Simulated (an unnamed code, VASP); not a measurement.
# One calculation of PtSeS, two programs

The input INCAR:

```
SYSTEM = PtSeS
PREC = Accurate ; ENCUT = 520
EDIFF = 1E-6 ; ISMEAR = 0
SIGMA = 0.1 ; LREAL = .False.
LASPH = .True. ; NELM = 80
ALGO = Fast ; ISIF = 2
LWAVE = .False. ; LCHARG = .False.
LDIPOL = .True. ; IDIPOL = 3
DIPOL = 0.5 0.5 0.500 ; GGA = PE
IVDW = 12 ; NBANDS = 18
```

Contents of KPOINTS:

```
regular mesh
0
Gamma
  6 6 1
  0 0 0
```

POSCAR

```
PtSeS
1.0
    3.2185841600      0.0000000000      0.0000000000
   -1.6092920800      2.7873756468      0.0000000000
    0.0000000000      0.0000000000     32.0000000000
Pt S Se
1 1 1
Direct
    0.0000000000      0.0000000000      0.5000000000
    0.3333333333      0.6666666667      0.5472137024
    0.3333333333      0.6666666667      0.4527862976
```

Input for the unnamed code:

```yaml
crystal:
  lattice:
    - [3.21858416, 0.0, 0.0]
    - [-1.60929208, 2.7873756468, 0.0]
    - [0.0, 0.0, 32.0]
  atoms:
    - { symbol: Pt, position: [0.0, 0.0, 0.5] }
    - { symbol: S, position: [0.3333333333, 0.6666666667, 0.5472137024] }
    - { symbol: Se, position: [0.3333333333, 0.6666666667, 0.4527862976] }
  periodic: [true, true, false]
basis:
  ecutwfc: 420
kpoints:
  mp_grid: { grid: [6, 6, 1] }
hamiltonian:
  xc: pbe
  dispersion: d3bj
scf:
  occupations: { method: gaussian, width: 0.1 }
output:
  forces: true
  stress: true
  eigenvalues: true
```

The cell was built by a generator and needn't be a form met in nature.

Alike in both runs: task single point; functional PBE; dispersion D3(BJ); k mesh 6 × 6 × 1; occupations gaussian, width 0.1 eV; no spin polarisation.

```csv
,VASP,unnamed code
version,VASP 6.6.1,unnamed code
potentials or method,"VASP PAW PBE potentials, release 64 (Pt, S, Se)","scalar-relativistic, plane waves, PAW"
plane-wave cutoff (eV),520,420
valence electrons in the cell,22,40
```

The unnamed code gave:

- gap on the k mesh at the Fermi level (eV): none
- rms of the force components (eV/Å): 1.060
- work function, face that differs most (eV): 4.33

**Question.** Estimate VASP's values.

**Answer.** gap on the k mesh at the Fermi level (eV): none; rms of the force components (eV/Å): 1.069; work function, face that differs most (eV): 4.26.

Atom by atom the forces differ by 0.023 eV/Å (rms over components). A gap of «none» marks a metal or a gap that the smearing closes. The functional is the same, so the differences come from potentials, cutoffs and numerics. The two sets of potentials don't hold the same shells in valence.

Caveats: the k mesh is coarse (spacing up to 0.38 Å⁻¹), so the values aren't converged. The runs have no spin-orbit coupling, so splittings on Pt are missing.

Time and hardware:

- unnamed code: 5.1 s of wall time on 1 thread of an Arm Neoverse V1, started by `dft run input.yaml --threads 1 --pin off --max-ram 3072MiB --backend cpu --events-out ev --progress --plain --runs-dir out`.

Each run was timed once on a host shared with other jobs, which can slow it. A time includes anything else that the run computed. The unnamed code was a development build. These times show the scale of the cost.
